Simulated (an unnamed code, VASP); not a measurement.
# Cross-check of TaC (TaC strained to the junction's net) between VASP and the unnamed code

One calculation is typed for both programs; each brings its own data sets. How far apart do they land? The cell is generated by rule, not measured, and may not be a known phase. The structure shown is the end of the unnamed-code relaxation below.

Calculated with the unnamed code; plane waves, with VASP 6.6.1 beside it; PBE.

## (1) The starting structure

It takes space group R-3m (No. 166, trigonal). The conventional cell has a = 3.149 Å, b = 3.149 Å, c = 7.779 Å, α = 90.00°, β = 90.00°, γ = 120.00°. Ta has 6 C at 2.23 Å nearest. C has 6 Ta at 2.23 Å nearest. Farther neighbours are not listed.

Structure file:

```cif
data_structure
_symmetry_space_group_name_H-M 'R-3m:H'
_symmetry_Int_Tables_number 166
_cell_length_a 3.1490
_cell_length_b 3.1490
_cell_length_c 7.7795
_cell_angle_alpha 90.000
_cell_angle_beta 90.000
_cell_angle_gamma 120.000
_cell_volume 66.81
loop_
_atom_site_label
_atom_site_type_symbol
_atom_site_symmetry_multiplicity
_atom_site_Wyckoff_symbol
_atom_site_fract_x
_atom_site_fract_y
_atom_site_fract_z
_atom_site_occupancy
Ta1 Ta 3 a 0.00000 0.00000 0.00000 1
C1 C 3 b 0.33333 0.66667 0.16667 1
```

## (2) the unnamed code: relaxation, PBE

The unnamed code runs on its default PAW (the set named soft_2) files.

This run makes the geometry at which the two programs are then compared.

input.yaml reads:

```yaml
crystal:
  lattice:
    - [3.149, 0.0, 0.0]
    - [-1.5745, 2.7271139965, 0.0]
    - [0.0, 0.0, 7.7918887104]
  atoms:
    - { symbol: Ta, position: [0.0, 0.0, 0.0] }
    - { symbol: C, position: [0.3333333333, 0.6666666667, 0.1666666667] }
    - { symbol: Ta, position: [0.6666666667, 0.3333333333, 0.3333333333] }
    - { symbol: C, position: [0.0, 0.0, 0.5] }
    - { symbol: Ta, position: [0.3333333333, 0.6666666667, 0.6666666667] }
    - { symbol: C, position: [0.6666666667, 0.3333333333, 0.8333333333] }
kpoints:
  mp_grid: { grid: [12, 12, 4] }
scf:
  occupations: { method: fermi_dirac, width: 0.1 }
  max_iter: 150
hamiltonian:
  xc: pbe
relax:
  f_tol: 0.01
  max_steps: 40
  cell: { fix: [a, b, angles] }
```

Started as:

```console
$ dft run input.yaml --threads 4 --pin off --max-ram 10240MiB --backend cpu --events-out ev --progress --plain --runs-dir out
```

Numbers of over 12 decimals in the logs are rounded to 6 here.

The program printed:

```text
Engine: dft, aarch64-unknown-linux-gnu
Pseudopotentials: kind: paw
Pseudopotential: Ta, paw, valence charge 13, recommended cutoff 420 eV (normal), Ta.paw
Pseudopotential: C, paw, valence charge 4, recommended cutoff 420 eV (normal), C.paw
Functional definition: PBE
  parameter kappa = 0.804
  parameter beta = 0.066725
  exchange = pbe_x(kappa = kappa, mu = beta*pi^2/3)
  correlation = pbe_c(beta = beta)
Crystal: 6 atoms, lattice volume = 66.914 Å³
Basis set: ecut = 420 eV, 1275 PW (Γ), exchange–correlation on 48×48×108 points (8 copies of the dense FFT grid, shifted against one another)
Bands: 32, of which v1, the nominal top of the filled ones, is band 26 counted from 1 (25 counted from 0)
Symmetry: 36 space group operations
Space group: R-3m (ITA 166), of the structure as read, at distance tolerance 4.1e-5 Å
k-points: 69 of 576
Non-local potential: Ta, projectors of the file, l = 0: 3, l = 1: 2, l = 2: 2, l = 3: 1
Non-local potential: C, projectors of the file, l = 0: 2, l = 1: 2, l = 2: 1
PAW form: soft (Blöchl's): semilocal exchange-correlation on the pseudo side does not see the compensation charge
PAW one-centre angular grid: Ta, 590 points (default); XC on 64 Gauss nodes
PAW one-centre angular grid: C, 110 points (default); XC on 64 Gauss nodes
Initial density: superposition of atomic densities (neutral atoms: chi_scale 0, normalization atom), corrected by the library's trained network
Initial wavefunctions: pseudopotential atomic-orbital guess
Functional: x = pbe(κ = 0.804, μ = 0.219515), c = pbe(β = 0.066725)
SCF iter   1: F=—  HF=-30553.186533 eV  |F-HF|=—  |Δ(HF+E_count)|=         —  Δρ=1.94e-3  dr2=1.94e-3  ethr=1.77e-3  ⟨swp⟩=5.3  Hψ=9018  notcnv=0
preconditioner: auto → Kerker (q_TF=auto, 2.608 Å⁻¹)  [metal: Δε(μ)=0.031 eV  Ē_g=8.357 eV  σ=0.100 eV  W_gap=0.08  n_scr=24 (ndim 8)  ℏωp=23.6 eV  f_vac=0.000  D(μ)=1.74/eV (n_scr^D=4)]
SCF iter   2: F=—  HF=-30553.186130 eV  |F-HF|=—  |Δ(HF+E_count)|=   4.03e-4  Δρ=1.02e-3  dr2=3.44e-4  ethr=3.80e-6  ⟨swp⟩=2.0  Hψ=4468  notcnv=0
SCF iter   3: F=—  HF=-30553.186374 eV  |F-HF|=—  |Δ(HF+E_count)|=   2.44e-4  Δρ=3.00e-4  dr2=2.80e-5  ethr=6.75e-7  ⟨swp⟩=2.0  Hψ=3084  notcnv=0
SCF iter   4: F=—  HF=-30553.186435 eV  |F-HF|=—  |Δ(HF+E_count)|=   6.09e-5  Δρ=5.66e-5  dr2=2.09e-6  ethr=5.50e-8  ⟨swp⟩=2.0  Hψ=2933  notcnv=0
iter 5 did not close the SCF: its close was put off for the readings that it lacked (scf_convergence_deferred on its scf_iter line)
SCF iter   5: F=-30553.186435 eV  HF=-30553.186435 eV  |F-HF|=2.28e-8  |Δ(HF+E_count)|=   9.05e-8  Δρ=1.55e-5  dr2=9.30e-8  ethr=4.10e-9  ⟨swp⟩=2.0  Hψ=3108  notcnv=0
SCF iter   6: F=-30553.186435 eV  HF=-30553.186435 eV  |F-HF|=2.17e-9  |Δ(HF+E_count)|=   8.28e-9  Δρ=3.32e-6  dr2=4.61e-9  ethr=1.82e-10  ⟨swp⟩=2.5  Hψ=6989  notcnv=0
SCF 1 converged in 6 iterations: F = -30553.186435 eV  dr2 = 4.61e-9
  greatest PAW one-centre occupation: 0.999 electrons in one spin orbital (limit 2), on the Ta atom at site 4 (counted from 0), in its partial waves of l = 0
relax step   1: F+E_penalty+E_count = -30553.18643469 eV  Δ(F+E_penalty+E_count) = +0.000e0 eV  max|allowed force component| = 8.265e-27 eV/Å  Δτ_max = 0.0000 Å  P = +1.637 GPa  Ω = 66.914 Å³  fix = [a, b, alpha, beta, gamma]  reactions: a +2.919, b +2.919 GPa  (6 SCF iters, dr2 threshold 1.00e-7 eV, accepted)
[...]
relax step   2: F+E_penalty+E_count = -30553.18679433 eV  Δ(F+E_penalty+E_count) = -3.596e-4 eV  max|allowed force component| = 7.610e-27 eV/Å  Δτ_max = 0.0000 Å  P = +2.753 GPa  Ω = 66.691 Å³  energy of the carried Pulay correction = +4.179e-4 eV  fix = [a, b, alpha, beta, gamma]  (4 SCF iters, dr2 threshold 6.00e-7 eV, rejected (line search))
[...]
relax step   3: F+E_penalty+E_count = -30553.18694329 eV  Δ(F+E_penalty+E_count) = -5.086e-4 eV  max|allowed force component| = 2.120e-28 eV/Å  Δτ_max = 0.0000 Å  P = +2.167 GPa  Ω = 66.808 Å³  energy of the carried Pulay correction = +1.992e-4 eV  fix = [a, b, alpha, beta, gamma]  reactions: a +3.252, b +3.252 GPa  (6 SCF iters, accepted)
[...]
relax step   4: F+E_penalty+E_count = -30553.18676134 eV  Δ(F+E_penalty+E_count) = +1.820e-4 eV  max|allowed force component| = 1.420e-27 eV/Å  Δτ_max = 0.0000 Å  P = +2.164 GPa  Ω = 66.808 Å³  fix = [a, b, alpha, beta, gamma]  reactions: a +3.251, b +3.251 GPa  stress off target by 1.08e-2 GPa on what of the cell is left free  SCF on the basis re-selected at this cell (its energy is not comparable with the rows above)  (3 SCF iters)
basis re-selected at this cell: Δ(F+E_penalty+E_count) = +1.820e-4 eV, ΔP = -0.003 GPa vs the last step (what re-selecting the basis moved, of the pressure what is left beyond the Pulay correction that the steps carried, after the strain that the cell walked since its last selection, with what the two solves' SCF thresholds leave and, on support functions, any second-order correction that the steps lacked; it is no m [...]
SCF converged after 3 iterations
Free energy (F): -30553.186761 eV
Harris-Foulkes:  -30553.186761 eV  (|F-HF|=5.82e-11)
Internal energy: -30553.128758 eV  (E = F + TS)
E sigma→0 (E₀):  -30553.157760 eV
Entropy (-TS):   -0.058003 eV (-9.667 meV/atom)
Fermi energy:    19.865932 eV
--- Per-component energies (eV) ---
  E_band       = -200.320968
  E_kinetic    = 1370.038021
  E_local      = -1671.198913  (includes V_loc(G=0)·N_el)
  E_nonlocal   = 122.717763
  E_hartree    = 567.448078
  E_xc         = -804.135657
  E_vxc        = -797.013445  (∫ρ·V_xc dr)
  E_paw        = -25487.659466  (= ΣΔE_a)
  E_vpaw       = -359.760922  (= ΣTr[D̂ρ^β])
  E_aug_tail   = 0.000486  (compensation charges beyond the density's cutoff)
  E_ewald      = -4650.339070
  E_smearing   = -0.058003  (= −TS)
  E_closure    = 0.000000  (closes the sum)
  Σ components = -30553.186761   (vs F -30553.186761, Δ=0.00e0)
--- Forces (eV/Å), atoms counted from 1 ---
  atom   1  Ta    -0.00000000     0.00000000     0.00000000
  atom   2  C      0.00000000     0.00000000     0.00000000
  atom   3  Ta     0.00000000    -0.00000000    -0.00000000
  atom   4  C      0.00000000     0.00000000     0.00000000
  atom   5  Ta     0.00000000     0.00000000     0.00000000
  atom   6  C      0.00000000     0.00000000    -0.00000000
  max |Σ_I F_I| component: 9.06e-28 eV/Å
--- Stress (GPa, compression-positive) ---
        3.250844       0.000000       0.000000
       -0.000000       3.250844      -0.000000
        0.000000      -0.000000      -0.010779
  P = ⅓ Tr σ = 2.1636 GPa (21.636 kbar)
--- Relaxed structure (3 steps of the walk, 2 accepted, 1 SCFs on fresh bases) ---
  F+E_penalty+E_count = -30553.18676134 eV   max|allowed force component| = 1.420e-27 eV/Å   (the final SCF, on the basis selected at the relaxed cell)
  cell:  # Å, volume = 66.8077 Å³
    - [3.149000, 0, 0]
    - [-1.574500, 2.727114, 0]
    - [0, 0, 7.779485]
  atoms:
    - { symbol: Ta, position: [0, 0, 0] }
    - { symbol: C, position: [0.333333, 0.666667, 0.166667] }
    - { symbol: Ta, position: [0.666667, 0.333333, 0.333333] }
    - { symbol: C, position: [0, 0, 0.5] }
    - { symbol: Ta, position: [0.333333, 0.666667, 0.666667] }
    - { symbol: C, position: [0.666667, 0.333333, 0.833333] }
```

Elapsed: 7.2 s, on 4 threads of Arm Neoverse V1, shared host; peak memory 0.45 GiB.

## (3) VASP: single point, PBE

The same cell, functional, mesh and smearing now go to VASP, with its own data sets.

Lines of VASP's logs that name or quote its potential files are left out.

INCAR reads:

```
SYSTEM = TaC
PREC = Accurate
ENCUT = 600
EDIFF = 1E-06
NELM = 120
ISMEAR = -1
SIGMA = 0.1
LREAL = .FALSE.
ALGO = Normal
GGA = PE
NBANDS = 28
LASPH = .TRUE.
LORBIT = 11
LWAVE = .FALSE.
LCHARG = .FALSE.
ISIF = 2
GGA_COMPAT = .FALSE.
KPAR = 2
```

POSCAR reads:

```
TaC
1.0
    3.1490000000      0.0000000000      0.0000000000
   -1.5745000000      2.7271139965      0.0000000000
    0.0000000000      0.0000000000      7.7794851638
Ta C
3 3
Direct
    0.0000000000      0.0000000000      0.0000000000
    0.6666666667      0.3333333333      0.3333333333
    0.3333333333      0.6666666667      0.6666666667
    0.3333333333      0.6666666667      0.1666666667
    0.0000000000      0.0000000000      0.5000000000
    0.6666666667      0.3333333333      0.8333333333
```

KPOINTS reads:

```
Automatic mesh
0
Gamma
12 12 4
0 0 0
```

Potentials, in the order of the species: Ta_pv and C (PBE family, release 64).

Started as:

```console
$ mpirun -np 2 vasp_std
```

The program printed:

```text
[banner, memory and clock lines left out]
running    2 mpi-ranks, on    1 nodes
 distrk:  each k-point on    1 cores,    2 groups
 distr:  one band on    1 cores,    1 groups

 POSCAR found type information on POSCAR TaC
 POSCAR found :  2 types and       6 ions
 LDA part: xc-table for (Slater+PW92), standard interpolation
 POSCAR, INCAR and KPOINTS ok, starting setup
 FFT: planning ... GRIDC
 FFT: planning ... GRID_SOFT
 FFT: planning ... GRID
 WAVECAR not read
 entering main loop
       N       E                     dE             d eps       ncg     rms          rms(c)
DAV:   1     0.410101246024E+03    0.41010E+03   -0.26489E+04  3864   0.183E+03
DAV:   2    -0.535568219004E+02   -0.46366E+03   -0.45312E+03  4408   0.491E+02
DAV:   3    -0.766033679049E+02   -0.23047E+02   -0.22636E+02  4832   0.958E+01
DAV:   4    -0.770741115271E+02   -0.47074E+00   -0.46457E+00  4992   0.126E+01
DAV:   5    -0.770832009399E+02   -0.90894E-02   -0.90461E-02  4952   0.143E+00    0.420E+01
DAV:   6    -0.668181471778E+02    0.10265E+02   -0.59983E+01  4580   0.377E+01    0.169E+01
DAV:   7    -0.666824742203E+02    0.13567E+00   -0.17698E+00  4604   0.743E+00    0.791E+00
DAV:   8    -0.666422458349E+02    0.40228E-01   -0.13166E-01  4680   0.224E+00    0.592E-01
DAV:   9    -0.666391285259E+02    0.31173E-02   -0.38607E-02  5216   0.798E-01    0.233E-01
DAV:  10    -0.666385612056E+02    0.56732E-03   -0.85055E-03  4852   0.550E-01    0.862E-02
DAV:  11    -0.666384597547E+02    0.10145E-03   -0.33600E-04  5048   0.119E-01    0.308E-02
DAV:  12    -0.666384418040E+02    0.17951E-04   -0.15081E-04  4968   0.666E-02    0.117E-02
DAV:  13    -0.666384406884E+02    0.11157E-05   -0.55801E-06  4272   0.148E-02    0.258E-03
DAV:  14    -0.666384405943E+02    0.94060E-07   -0.20017E-07  2656   0.370E-03
   1 F= -.66638441E+02 E0= -.66609435E+02  d E =-.580115E-01
```

OUTCAR, selected parts (step 3):

```text
ion  position               nearest neighbor table
   1  0.000  0.000  0.000-   4 2.23   6 2.23   4 2.23   6 2.23   6 2.23   4 2.23   2 3.17   3 3.17
                             3 3.17   2 3.17   3 3.17   2 3.17
   2  0.667  0.333  0.333-   4 2.23   4 2.23   4 2.23   5 2.23   5 2.23   5 2.23   1 3.17   1 3.17
                             1 3.17   3 3.17   3 3.17   3 3.17
   3  0.333  0.667  0.667-   6 2.23   6 2.23   6 2.23   5 2.23   5 2.23   5 2.23   1 3.17   1 3.17
                             1 3.17   2 3.17   2 3.17   2 3.17
   4  0.333  0.667  0.167-   2 2.23   2 2.23   2 2.23   1 2.23   1 2.23   1 2.23
   5  0.000  0.000  0.500-   2 2.23   3 2.23   3 2.23   2 2.23   2 2.23   3 2.23
   6  0.667  0.333  0.833-   3 2.23   3 2.23   3 2.23   1 2.23   1 2.23   1 2.23

  LATTYP: Found a hexagonal cell.
 ALAT       =     3.1490000000
 C/A-ratio  =     2.4704621035

 Subroutine GETGRP returns: Found 12 space group operations
 (whereof 12 operations were pure point group operations)

The static configuration has the point symmetry D_3d.

 Found     69 irreducible k-points:

   k-points           NKPTS =     69   k-points in BZ     NKDIM =     69   number of bands    NBANDS=     28

   dimension x,y,z NGX =    28 NGY =   28 NGZ =   64
   dimension x,y,z NGXF=    56 NGYF=   56 NGZF=  128

   ENCUT  =  600.0 eV  44.10 Ry    6.64 a.u.   6.29  6.29 15.54*2*pi/ulx,y,z

   NELECT =      45.0000    total number of electrons

 k-points in reciprocal lattice and weights: Automatic mesh
   0.00000000  0.00000000  0.00000000       0.002
   0.08333333  0.00000000  0.00000000       0.010
   0.16666667  0.00000000  0.00000000       0.010
   0.25000000  0.00000000  0.00000000       0.010
   0.33333333  0.00000000  0.00000000       0.010
   0.41666667 -0.00000000  0.00000000       0.010
   0.50000000  0.00000000  0.00000000       0.005
   0.08333333  0.08333333  0.00000000       0.010
   0.16666667  0.08333333  0.00000000       0.021
[...]
0.33333333  0.25000000  0.50000000       0.021
   0.33333333  0.33333333  0.50000000       0.003

 average (electrostatic) potential at core
       1 -35.3587       2 -35.3587       3 -35.3587       4 -46.7723       5 -46.7723
       6 -46.7723

 E-fermi :   8.3230

 k-point     1 :       0.0000    0.0000    0.0000
  band No.  band energies     occupation
    ...
     20       7.0434      1.99999
     21       7.0434      1.99999
     22       7.8025      1.98908
     23       7.8690      1.97888
     24       7.8690      1.97888
     25       8.9692      0.00312
     26       8.9692      0.00312
     27       9.7281      0.00000
     28       9.7281      0.00000

 k-point     2 :       0.0833    0.0000    0.0000
  band No.  band energies     occupation
    ...
     20       6.4828      2.00000
     21       6.5852      2.00000
     22       7.1098      1.99999
     23       7.8713      1.97838
     24       8.3693      0.77219
     25       8.7450      0.02897
     26       9.2871      0.00013
     27       9.7520      0.00000
     28       9.7648      0.00000

 k-point     3 :       0.1667    0.0000    0.0000
  band No.  band energies     occupation
    ...
     20       5.3445      2.00000
     21       5.7150      2.00000
     22       7.2915      1.99993
     23       7.7711      1.99201
     24       8.3577      0.82814
     25       9.0172      0.00193
     26       9.1572      0.00048
     27      10.3992      0.00000
     28      10.9347      0.00000

  Total        1.6040347      1.6040347      0.2470335      0.0000000      0.0000000      0.0000000
  in kB       38.4678173     38.4678173      5.9243363      0.0000000      0.0000000      0.0000000
  external PRESSURE =      27.6199903 kB  Pullay stress =       0.0000000 kB

  energy-cutoff  :      600.00
  volume of cell :       66.81
      direct lattice vectors                 reciprocal lattice vectors
     3.149000000  0.000000000  0.000000000     0.317561131  0.183344004  0.000000000
    -1.574500000  2.727113996  0.000000000     0.000000000  0.366688008  0.000000000
     0.000000000  0.000000000  7.779485164     0.000000000  0.000000000  0.128543211

 POSITION                                       TOTAL-FORCE (eV/Angst)
 -----------------------------------------------------------------------------------
      0.00000      0.00000      0.00000        -0.000000      0.000000     -0.000000
      1.57450      0.90904      2.59316        -0.000000      0.000000     -0.000000
     -0.00000      1.81808      5.18632        -0.000000      0.000000     -0.000000
     -0.00000      1.81808      1.29658         0.000000     -0.000000      0.000000
      0.00000      0.00000      3.88974         0.000000      0.000000     -0.000000
      1.57450      0.90904      6.48290        -0.000000      0.000000     -0.000000
 -----------------------------------------------------------------------------------
    total drift:                               -0.000000      0.000000      0.000000

  FREE ENERGIE OF THE ION-ELECTRON SYSTEM (eV)
  ---------------------------------------------------
  free  energy   TOTEN  =       -66.6384405943 eV

  energy  without entropy=      -66.5804291106  energy(sigma->0) =      -66.60943485

 total charge
# of ion       s       p       d       tot
------------------------------------------
    1        0.300   6.269   2.376   8.946
    2        0.300   6.269   2.376   8.946
    3        0.300   6.269   2.376   8.946
    4        0.863   1.581   0.000   2.444
    5        0.863   1.581   0.000   2.444
    6        0.863   1.581   0.000   2.444
--------------------------------------------------
tot          3.489  23.549   7.129  34.167

[... 3 further parts left out ...]
```

The run ends at a pressure of 2.76 GPa.

## (4) Differences

Known differences besides the potentials themselves: the data sets hold 51 valence electrons in the unnamed code (on its default PAW (the set named soft_2) files) and 45 in VASP; the cutoff is 420 eV in the unnamed code and 600 eV in VASP; the unnamed code's pressure holds a Pulay correction, VASP's none. Total energies have different zeros and are not compared.

Both answers:

```
      quantity  unnamed  VASP  difference
pressure (GPa)    2.16  2.76       -0.60
```

## (5) Results

```yaml
difference_in_pressure_single_point_pbe: -0.60 GPa
```

In words: The difference in pressure is -0.60 GPa (single point, PBE), within the 1 GPa picked in this series as the mark of a large difference. The data sets hold unlike numbers of valence electrons (51 in the unnamed code and 45 in VASP), so part of the differences may come from the potentials. Such differences can come from data sets, numerical settings and the points named under the comparisons, not from the functional's error against experiment.

[Lines on the potential files, build, host, timing and source positions are cut from VASP's logs without a mark.]

[Logs are printed without paths, hosts, clocks, repeated set-up lines and the standing remarks that a program may print on its own settings, such as how far it seeks lower states.]

[Hosts, paths, dates, database ids (printed as entryN), source tags and the programs' standing remarks are cut or masked in the printed files.]

[VASP runs that did not converge can be left out without a line of their own.]
